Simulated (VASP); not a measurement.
Here is the system:

```
CELL_PARAMETERS angstrom
      1.80152    -3.12032     0.00000
      1.80152     3.12032     0.00000
      0.00000     0.00000     5.43661
ATOMIC_POSITIONS crystal
  Mn 0.00000 0.00000 0.50000
  Mn 0.00000 0.00000 0.00000
  As 0.33333 0.66667 0.25000
  As 0.66667 0.33333 0.75000
```
Starting moments (μB, in the order of the record's atoms Mn Mn As As): 2.8 2.8 -0.1 -0.1.

These are PBE GGA with D4 dispersion, VASP's PBE PAW potentials (set 64) (plane waves; VASP) values and carry that method's errors. Settings: 520 eV cut-off, 11×11×7 Γ-centred mesh, tetrahedra with Blöchl corrections, potentials Mn_pv As.

For a metal the tetrahedron method with Blöchl corrections gives inexact stress and forces.

Problem. Estimate the cell moment, energy per atom (σ→0), pressure, band gap (on the k-mesh) with the smallest direct gap where there is one.

Solution. 
```
Item                                                         Value
------------------------  ----------------------------------------
band gap (on the k-mesh)  none (metal, semimetal or under 0.01 eV)
cell moment                                                5.27 μB
energy per atom (σ→0)                               -7.500 eV/atom
pressure                                                 -1.05 GPa
```

Problem. Give the moment on each site (PAW-sphere projection).

Solution. 
```csv
site,moment (μB)
Mn1,2.70
Mn2,2.70
As3,-0.11
As4,-0.11
```

The compound is MnAs in the NiAs type structure. It was relaxed first, which changed the volume by -11 %.
